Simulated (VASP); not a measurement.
# HgSb with PBEsol + D3(BJ): from relaxation to properties, part 3 of 4

Wanted: the relaxed cell of HgSb and its properties. The cell is invented: it takes the structure of COD entry 1537926, LaHg (space group 221 there), with some of its atoms replaced by other elements, volume scaled by an estimate. It may not be a known or stable phase. The atoms of the start are displaced at random from the sites of a Pm-3m cell.

VASP 6.6.1; PBEsol with D3(BJ); plane waves and PAW (Hg, Sb); invented cell.

Still holding for the runs below: This run has no spin polarisation. Its electron count is odd, so without a moment it is a metal by construction. The k-mesh is coarse for a metal.

So far. Step 3 (Second relaxation): It ends with forces that vanish by symmetry and a pressure of 0.06 GPa. Step 4 (Single point with fields (PBEsol + D3(BJ))): In this run the pressure is -0.01 GPa, small enough to go on. The relaxed cell has a = 3.605 Å (conventional setting).

## 5. Bands along the symmetry lines (PBEsol + D3(BJ))

Levels along the symmetry lines show where the bands peak and cross; KPOINTS_OPT computes them in the converged potential.

INCAR

```
SYSTEM = HgSb
PREC = Accurate
ENCUT = 400
EDIFF = 1E-06
NELM = 100
ISMEAR = -1
SIGMA = 0.05
LREAL = .FALSE.
ALGO = Normal
GGA = PS
IVDW = 12
NBANDS = 20
LORBIT = 11
LWAVE = .FALSE.
LCHARG = .FALSE.
```

POSCAR

```
HgSb
1.0
    3.6045415904      0.0000000000      0.0000000000
    0.0000000000      3.6045415904      0.0000000000
    0.0000000000      0.0000000000      3.6045415904
Hg Sb
1 1
Direct
    0.5000000000      0.5000000000      0.5000000000
    0.0000000000      0.0000000000      0.0000000000
```

KPOINTS

```
Automatic mesh
0
Gamma
5 5 5
0 0 0
```

KPOINTS_OPT

```
Line mode
16
Line-mode
Reciprocal
  0.00000000   0.00000000   0.00000000 GAMMA
  0.00000000   0.50000000   0.00000000 X

  0.00000000   0.50000000   0.00000000 X
  0.50000000   0.50000000   0.00000000 M

  0.50000000   0.50000000   0.00000000 M
  0.00000000   0.00000000   0.00000000 GAMMA

  0.00000000   0.00000000   0.00000000 GAMMA
  0.50000000   0.50000000   0.50000000 R

  0.50000000   0.50000000   0.50000000 R
  0.00000000   0.50000000   0.00000000 X

  0.50000000   0.50000000   0.00000000 M
  0.50000000   0.50000000   0.50000000 R
```

PAW data sets: Hg and Sb (PBE family, release 64).

Run with:

```sh
mpirun -np 1 vasp_std
```

What it wrote:

```text
[... set-up lines as in an earlier step ...]
 entering main loop
       N       E                     dE             d eps       ncg     rms          rms(c)
DAV:   1     0.824075184744E+02    0.82408E+02   -0.58297E+03   408   0.578E+02
DAV:   2    -0.239275625101E+01   -0.84800E+02   -0.78623E+02   464   0.174E+02
DAV:   3    -0.498309649887E+01   -0.25903E+01   -0.25753E+01   488   0.300E+01
DAV:   4    -0.499171455961E+01   -0.86181E-02   -0.86173E-02   444   0.193E+00
DAV:   5    -0.499177333748E+01   -0.58778E-04   -0.58777E-04   492   0.160E-01    0.521E+00
DAV:   6    -0.484433771868E+01    0.14744E+00   -0.24586E-01   460   0.595E+00    0.427E+00
DAV:   7    -0.483665859772E+01    0.76791E-02   -0.26909E-02   436   0.982E-01    0.219E+00
DAV:   8    -0.483402256335E+01    0.26360E-02   -0.30363E-03   420   0.501E-01    0.729E-02
DAV:   9    -0.483398496325E+01    0.37600E-04   -0.15673E-04   480   0.139E-01    0.163E-02
DAV:  10    -0.483399029840E+01   -0.53352E-05   -0.14215E-05   452   0.317E-02    0.849E-03
DAV:  11    -0.483399141204E+01   -0.11136E-05   -0.11481E-06   396   0.932E-03    0.123E-03
DAV:  12    -0.483399136622E+01    0.45816E-07   -0.68339E-08   244   0.200E-03
   1 F= -.58366442E+01 E0= -.58298829E+01  d E =-.135226E-01
 Start KPOINTS_OPT (optional k-point list driver)
k-point batch [1-10\96]
       N       E                     dE             ncg
DAV:   1     0.989908246551E+03    0.11788E+03      400
DAV:   2     0.102166912365E+03   -0.88774E+03      452
DAV:   3     0.771377158347E+02   -0.25029E+02      532
DAV:   4     0.770558912008E+02   -0.81825E-01      432
DAV:   5     0.770552928065E+02   -0.59839E-03      480
DAV:   6     0.770552862371E+02   -0.65694E-05      480
DAV:   7     0.770552861584E+02   -0.78681E-07      412
[...]
k-point batch [91-96\96]
       N       E                     dE             ncg
DAV:   1     0.303260282169E+04   -0.30942E+04      248
DAV:   2     0.257720281390E+04   -0.45540E+03      252
DAV:   3     0.256363809083E+04   -0.13565E+02      304
DAV:   4     0.256360389759E+04   -0.34193E-01      312
DAV:   5     0.256360368835E+04   -0.20923E-03      312
DAV:   6     0.256360368639E+04   -0.19643E-05      316
DAV:   7     0.256360368637E+04   -0.20267E-07      252
```

Run time: 13 s. Hardware: 1 MPI rank of Intel Xeon Platinum 8488C (Sapphire Rapids), shared host; peak memory 0.15 GiB.

OUTCAR, selected parts (step 5):

```text
   k-points           NKPTS =     10   k-points in BZ     NKDIM =     10   number of bands    NBANDS=     20

   NELECT =      17.0000    total number of electrons

 E-fermi :   6.6622

 k-point     1 :       0.0000    0.0000    0.0000
  band No.  band energies     occupation
    ...
      6      -0.2793      2.00000
      7       5.7414      2.00000
      8       6.3100      1.99826
      9       6.3100      1.99826
     10       6.3100      1.99826
     11      12.2550      0.00000
     12      12.2550      0.00000
     13      18.0816      0.00000
     14      18.0816      0.00000
     15      18.0816      0.00000
    ...

 Edisp (eV)   -1.00265

  Total      -0.00181    -0.00181    -0.00181     0.00000    -0.00000    -0.00000
  in kB      -0.06189    -0.06189    -0.06189     0.00000    -0.00000    -0.00000
  external pressure =       -0.06 kB  Pullay stress =        0.00 kB

  FREE ENERGIE OF THE ION-ELECTRON SYSTEM (eV)
  ---------------------------------------------------
  free  energy   TOTEN  =        -5.8366442396 eV

  energy  without entropy=       -5.8231216009  energy(sigma->0) =       -5.82988292

[... 10 parts as in an earlier step ...]

[... 7 further parts left out ...]
```

Spin-orbit coupling is off here; with elements this heavy it splits and shifts levels by tenths of an eV or more.

This step gave:

| Property | Result |
| --- | --- |
| bands | 20 |
| pressure | -0.006189 GPa |

The electronic bands at the labelled points (eV, zero at the Fermi level; # counts the bands kept):

| point | #6 | #7 | #8 | #9 | #10 | #11 | #12 | #13 |
| --- | --- | --- | --- | --- | --- | --- | --- | --- |
| Γ | -6.94 | -0.92 | -0.35 | -0.35 | -0.35 | 5.59 | 5.59 | 11.42 |
| 0.53 of the way | -6.93 | -4.75 | 0.78 | 0.78 | 1.84 | 5.65 | 7.21 | 7.97 |
| X | -6.93 | -6.04 | 2.28 | 2.28 | 3.77 | 3.93 | 5.54 | 5.54 |
| 0.47 of the way | -7.01 | -5.90 | -1.42 | 0.17 | 2.29 | 5.49 | 6.42 | 6.99 |
| M | -5.64 | -4.70 | -4.70 | -3.52 | 2.30 | 7.21 | 7.21 | 8.41 |
| 0.47 of the way | -7.07 | -4.27 | -2.98 | 1.51 | 2.27 | 4.79 | 7.64 | 8.65 |
| Γ | -6.94 | -0.92 | -0.35 | -0.35 | -0.35 | 5.59 | 5.59 | 11.42 |
| 0.47 of the way | -7.10 | -4.09 | -1.68 | -1.68 | 2.55 | 5.71 | 5.71 | 8.05 |
| R | -6.58 | -1.49 | -0.95 | -0.95 | -0.95 | 0.40 | 0.40 | 0.40 |
| 0.47 of the way | -6.35 | -5.20 | -2.16 | -0.25 | -0.13 | 2.20 | 5.23 | 7.09 |
| X | -6.93 | -6.04 | 2.28 | 2.28 | 3.77 | 3.93 | 5.54 | 5.54 |
| jump to M | -5.64 | -4.70 | -4.70 | -3.52 | 2.30 | 7.21 | 7.21 | 8.41 |
| 0.53 of the way | -6.29 | -3.17 | -3.17 | -2.92 | 0.09 | 3.44 | 3.44 | 3.66 |
| R | -6.58 | -1.49 | -0.95 | -0.95 | -0.95 | 0.40 | 0.40 | 0.40 |

Of the projections kept (Hg, Sb), the largest for each band there; the rest of the weight can lie on other orbitals:

| point | #6 | #7 | #8 | #9 | #10 | #11 | #12 | #13 |
| --- | --- | --- | --- | --- | --- | --- | --- | --- |
| Γ | Hg 1.00 | Hg 0.58 | Sb 0.77 | Sb 0.78 | Sb 0.77 | Sb 0.58 | Sb 0.58 | Hg 0.60 |
| X | Hg 1.00 | Hg 0.95 | Sb 0.85 | Sb 0.85 | Hg 0.55 | Hg 0.50 | Hg 0.71 | Hg 0.71 |
| M | Hg 0.72 | Sb 0.68 | Sb 0.68 | Hg 0.97 | Sb 1.00 | Hg 0.58 | Hg 0.58 | Hg 1.00 |
| Γ | Hg 1.00 | Hg 0.58 | Sb 0.77 | Sb 0.77 | Sb 0.77 | Sb 0.58 | Sb 0.58 | Hg 0.60 |
| R | Hg 1.00 | Hg 1.00 | Sb 0.59 | Sb 0.59 | Sb 0.59 | Hg 0.83 | Hg 0.83 | Hg 0.83 |
| X | Hg 1.00 | Hg 0.95 | Sb 0.85 | Sb 0.85 | Hg 0.55 | Hg 0.50 | Hg 0.71 | Hg 0.71 |

There is no gap at this level.

## 6. Total and projected DOS (PBEsol + D3(BJ))

Here the states are counted by energy and projected on the atoms. The mesh is finer than in the run before.

INCAR: that of step 5 with these lines changed.

```diff
@@ -5,3 +5,3 @@
 NELM = 100
-ISMEAR = -1
+ISMEAR = -5
 SIGMA = 0.05
@@ -15 +15,2 @@
 LCHARG = .FALSE.
+NEDOS = 2001
```

POSCAR is that of step 5.

KPOINTS

```
Automatic mesh
0
Gamma
8 8 8
0 0 0
```

Run with:

```sh
mpirun -np 1 vasp_std
```

What it wrote:

```text
[... set-up lines as in an earlier step ...]
 entering main loop
       N       E                     dE             d eps       ncg     rms          rms(c)
DAV:   1     0.853164717908E+02    0.85316E+02   -0.57881E+03  1408   0.577E+02
DAV:   2    -0.223803313197E+01   -0.87555E+02   -0.80677E+02  1560   0.175E+02
DAV:   3    -0.484779354900E+01   -0.26098E+01   -0.25917E+01  1684   0.304E+01
DAV:   4    -0.485653506860E+01   -0.87415E-02   -0.87289E-02  1612   0.195E+00
DAV:   5    -0.485659708278E+01   -0.62014E-04   -0.61931E-04  1656   0.165E-01    0.527E+00
DAV:   6    -0.470249550988E+01    0.15410E+00   -0.27538E-01  1584   0.617E+00    0.428E+00
DAV:   7    -0.469562084962E+01    0.68747E-02   -0.27175E-02  1576   0.950E-01    0.218E+00
DAV:   8    -0.469280130877E+01    0.28195E-02   -0.25571E-03  1508   0.443E-01    0.619E-02
DAV:   9    -0.469279852681E+01    0.27820E-05   -0.13077E-04  1604   0.127E-01    0.155E-02
DAV:  10    -0.469280292027E+01   -0.43935E-05   -0.14135E-05  1596   0.309E-02    0.954E-03
DAV:  11    -0.469280421198E+01   -0.12917E-05   -0.12112E-06  1320   0.970E-03    0.119E-03
DAV:  12    -0.469280448840E+01   -0.27642E-06   -0.79031E-08   848   0.240E-03
   1 F= -.56954574E+01 E0= -.56954574E+01  d E =0.000000E+00
 -----------------------------------------------------------------------------
|                                                                             |
|           W    W    AA    RRRRR   N    N  II  N    N   GGGG   !!!           |
|           W    W   A  A   R    R  NN   N  II  NN   N  G    G  !!!           |
|           W    W  A    A  R    R  N N  N  II  N N  N  G       !!!           |
|           W WW W  AAAAAA  RRRRR   N  N N  II  N  N N  G  GGG   !            |
|           WW  WW  A    A  R   R   N   NN  II  N   NN  G    G                |
|           W    W  A    A  R    R  N    N  II  N    N   GGGG   !!!           |
|                                                                             |
|     Tetrahedron method does not include variations of the Fermi             |
|     occupations, so forces and stress will be inaccurate. We suggest        |
|     using a different smearing scheme ISMEAR = 1 or 2 for metals in         |
|     relaxations.                                                            |
|                                                                             |
 -----------------------------------------------------------------------------
```

Run time: 9.4 s. Hardware: 1 MPI rank; peak memory 0.16 GiB.

From OUTCAR (step 6):

```text
   k-points           NKPTS =     35   k-points in BZ     NKDIM =     35   number of bands    NBANDS=     20

   NELECT =      17.0000    total number of electrons

 E-fermi :   6.5555

 k-point     1 :       0.0000    0.0000    0.0000
  band No.  band energies     occupation
    ...
      5      -0.2958      2.00000
      6      -0.2958      2.00000
      7       5.7423      2.00000
      8       6.3182      1.97760
      9       6.3182      2.05576
     10       6.3182      0.05606
     11      12.2593      0.00000
     12      12.2593      0.00000
     13      18.0832      0.00000
     14      18.0832      0.00000
    ...

 Edisp (eV)   -1.00265

  Total       0.13102     0.13102     0.13102     0.00000     0.00000     0.00000
  in kB       4.48241     4.48241     4.48241     0.00000     0.00000     0.00000
  external pressure =        4.48 kB  Pullay stress =        0.00 kB

  FREE ENERGIE OF THE ION-ELECTRON SYSTEM (eV)
  ---------------------------------------------------
  free  energy   TOTEN  =        -5.6954573618 eV

  energy  without entropy=       -5.6954573618  energy(sigma->0) =       -5.69545736

[... 7 parts as in an earlier step ...]

[... 10 further parts left out ...]
```

With tetrahedra the forces and stress of a metal are not exact derivatives of the energy.

Numbers from this step:

```
irreducible k-points   : 35
free energy (TOTEN)    : -5.695 eV
Fermi energy           : 6.556 eV
pressure               : 0.4482 GPa
DOS at the Fermi level : 1.213 states/eV/cell
```

The density of states has structure finer than the step of the table below, so its rows give means over 0.5 eV, whole bins alone (the curve runs from -12.0 to 8.00 eV). Peaks (eV: height): total -7.40: 9.79, -7.17: 16.7, -6.96: 13.7, 7.79: 2.29; Hg d -7.40: 8.18, -7.17: 14.9, -6.96: 12.4.

States under -12.0 eV and over 8.0 eV are left out. Table of density of states by energy, zero at the Fermi level; means over each step; values in states/eV/cell:

| energy (eV) | total | Hg d |
| --- | --- | --- |
| -11.5 | 0.319 | 0.00267 |
| -11.0 | 0.496 | 0.0128 |
| -10.5 | 0.983 | 0.0601 |
| -10.0 | 1.38 | 0.214 |
| -9.5 | 0.483 | 0.115 |
| -9.0 | 0.163 | 0.0511 |
| -8.5 | 0.0293 | 0.0128 |
| -8.0 | 0.577 | 0.345 |
| -7.5 | 6.75 | 5.35 |
| -7.0 | 9.84 | 8.81 |
| -6.5 | 2.38 | 1.93 |
| -6.0 | 0.534 | 0.334 |
| -5.5 | 0.748 | 0.300 |
| -5.0 | 1.09 | 0.276 |
| -4.5 | 1.09 | 0.198 |
| -4.0 | 0.611 | 0.0701 |
| -3.5 | 0.507 | 0.0434 |
| -3.0 | 0.575 | 0.0461 |
| -2.5 | 0.904 | 0.0736 |
| -2.0 | 1.01 | 0.0797 |
| -1.5 | 0.755 | 0.0549 |
| -1.0 | 0.978 | 0.0648 |
| -0.5 | 1.02 | 0.0801 |
| 0.0 | 1.18 | 0.0875 |
| 0.5 | 1.12 | 0.0755 |
| 1.0 | 1.09 | 0.0660 |
| 1.5 | 0.986 | 0.0468 |
| 2.0 | 1.03 | 0.0416 |
| 2.5 | 0.865 | 0.0314 |
| 3.0 | 0.902 | 0.0325 |
| 3.5 | 0.493 | 0.0220 |
| 4.0 | 0.390 | 0.0206 |
| 4.5 | 0.627 | 0.0293 |
| 5.0 | 1.24 | 0.0519 |
| 5.5 | 1.14 | 0.0472 |
| 6.0 | 1.38 | 0.0530 |
| 6.5 | 1.58 | 0.0433 |
| 7.0 | 1.57 | 0.0491 |
| 7.5 | 1.34 | 0.0405 |

The finer mesh and the other smearing move the Fermi level by -0.11 eV from the 5×5×5 run, one measure of the sampling error in the zero of the bands above.

## 7. Optical spectrum (PBEsol + D3(BJ))

LOPTICS sums transitions from filled to empty bands. NBANDS is raised for it.

INCAR

```
SYSTEM = HgSb
PREC = Accurate
ENCUT = 400
EDIFF = 1E-06
NELM = 100
ISMEAR = -1
SIGMA = 0.05
LREAL = .FALSE.
ALGO = Normal
GGA = PS
IVDW = 12
NBANDS = 24
LORBIT = 11
LWAVE = .FALSE.
LCHARG = .FALSE.
LOPTICS = .TRUE.
NEDOS = 1500
CSHIFT = 0.1
```

POSCAR is that of step 6.

KPOINTS is that of step 6.

Run with:

```sh
mpirun -np 1 vasp_std
```

What it wrote:

```text
[... set-up lines as in an earlier step ...]
 entering main loop
       N       E                     dE             d eps       ncg     rms          rms(c)
DAV:   1     0.897962079394E+02    0.89796E+02   -0.54846E+03  1736   0.475E+02
DAV:   2    -0.191111902827E+01   -0.91707E+02   -0.82304E+02  2016   0.155E+02
DAV:   3    -0.483969990210E+01   -0.29286E+01   -0.29110E+01  2104   0.278E+01
DAV:   4    -0.484879772044E+01   -0.90978E-02   -0.90972E-02  1936   0.176E+00
DAV:   5    -0.484885573202E+01   -0.58012E-04   -0.58012E-04  2096   0.139E-01    0.528E+00
DAV:   6    -0.469307983087E+01    0.15578E+00   -0.20716E-01  1976   0.513E+00    0.435E+00
DAV:   7    -0.468572261261E+01    0.73572E-02   -0.21861E-02  1952   0.745E-01    0.224E+00
DAV:   8    -0.468289331533E+01    0.28293E-02   -0.23910E-03  1888   0.364E-01    0.569E-02
DAV:   9    -0.468286462302E+01    0.28692E-04   -0.93905E-05  2064   0.982E-02    0.164E-02
DAV:  10    -0.468286961636E+01   -0.49933E-05   -0.13005E-05  2008   0.259E-02    0.825E-03
DAV:  11    -0.468287063914E+01   -0.10228E-05   -0.75587E-07  1640   0.580E-03    0.102E-03
DAV:  12    -0.468287059173E+01    0.47412E-07   -0.45171E-08  1096   0.152E-03
   1 F= -.56855235E+01 E0= -.56788189E+01  d E =-.134090E-01
 optical routines
 imaginary and real dielectric function
 recalculating local potential from charge density
 direction            1
 direction            2
 direction            3
```

It took 13 s on 1 MPI rank; peak memory 0.18 GiB.

Parts of OUTCAR (step 7):

```text
   k-points           NKPTS =     35   k-points in BZ     NKDIM =     35   number of bands    NBANDS=     24

   NELECT =      17.0000    total number of electrons

 E-fermi :   6.5500

 k-point     1 :       0.0000    0.0000    0.0000
  band No.  band energies     occupation
    ...
      6      -0.2943      2.00000
      7       5.7422      2.00000
      8       6.3187      1.98059
      9       6.3187      1.98059
     10       6.3187      1.98059
     11      12.2599      0.00000
     12      12.2599      0.00000
     13      18.0834      0.00000
     14      18.0834      0.00000
     15      18.0834      0.00000
    ...

 Edisp (eV)   -1.00265

  Total       0.12494     0.12494     0.12494    -0.00000     0.00000    -0.00000
  in kB       4.27425     4.27425     4.27425    -0.00000     0.00000    -0.00000
  external pressure =        4.27 kB  Pullay stress =        0.00 kB

  FREE ENERGIE OF THE ION-ELECTRON SYSTEM (eV)
  ---------------------------------------------------
  free  energy   TOTEN  =        -5.6855234652 eV

  energy  without entropy=       -5.6721144285  energy(sigma->0) =       -5.67881895

 plasma frequency squared (from intraband transitions) (eV^2)
  --------------------------------------------------------------------------------------
     137.844       0.000      -0.000
       0.000     137.844      -0.000
       0.000       0.000     137.844

[... 8 parts as in an earlier step ...]

[... 9 further parts left out ...]
```

These are independent-particle spectra without excitons or local fields, and fine structure depends on the mesh and on CSHIFT. The intraband (Drude) part is not in this spectrum.

Numbers from this step:

```
bands                   : 24
free energy (TOTEN)     : -5.686 eV
energy at zero smearing : -5.679 eV
Fermi energy            : 6.55 eV
pressure                : 0.4274 GPa
```

The imaginary dielectric function, xx has structure finer than the step of the table below, so its rows give means over 1 eV, whole bins alone (the curve runs from 0 to 25.0 eV). Peaks (eV: height): 1.3: 51.3.

Table of imaginary dielectric function, xx by photon energy; means over each step:

photon energy (eV), imaginary dielectric function, xx and a bar:
```
        1       26.0 ##############################
        2       25.9 ##############################
        3       12.5 ##############
        4        5.3 ######
        5        2.0 ##
        6        2.3 ##
        7        2.2 ##
        8        2.3 ##
        9        1.2 #
       10        1.0 #
       11        0.8 #
       12        1.0 #
       13        1.1 #
       14        1.0 #
       15        0.7 
       16        0.5 
       17        0.4 
       18        0.3 
       19        0.4 
       20        0.5 
       21        0.5 
       22        0.4 
       23        0.4 
       24        0.4
```

The real dielectric function, xx by photon energy:

| photon energy (eV) | real dielectric function, xx |
| --- | --- |
| 0 | 36.2 |
| 1 | 41.7 |
| 2 | -13.8 |
| 3 | -5.66 |
| 4 | -4.91 |
| 5 | -3.02 |
| 6 | -1.49 |
| 7 | 0.224 |
| 8 | -1.07 |
| 9 | -0.560 |
| 10 | -0.161 |
| 11 | 0.314 |
| 12 | 0.574 |
| 13 | 0.343 |
| 14 | 0.131 |
| 15 | 0.117 |
| 16 | 0.328 |
| 17 | 0.293 |
| 18 | 0.546 |
| 19 | 0.669 |
| 20 | 0.670 |
| 21 | 0.479 |
| 22 | 0.511 |
| 23 | 0.484 |
| 24 | 0.480 |

At these settings, which differ from those of the relaxation, the cell is under a pressure of 0.4 GPa.

(Continued in part 4 of 4.)

[Lines on the potential files, build, host, timing and source positions are cut from VASP's logs without a mark.]

[Logs are printed without paths, hosts, clocks, repeated set-up lines and the standing remarks that a program may print on its own settings, such as how far it seeks lower states.]

[Hosts, paths, dates, database ids (printed as entryN), source tags and the programs' standing remarks are cut or masked in the printed files.]

[A measured line is paired with the nearest computed mode of its activity, which favours agreement.]

[In band tables of VASP the shares of atoms and orbitals are scaled to a sum of 1 inside the atoms' spheres.]
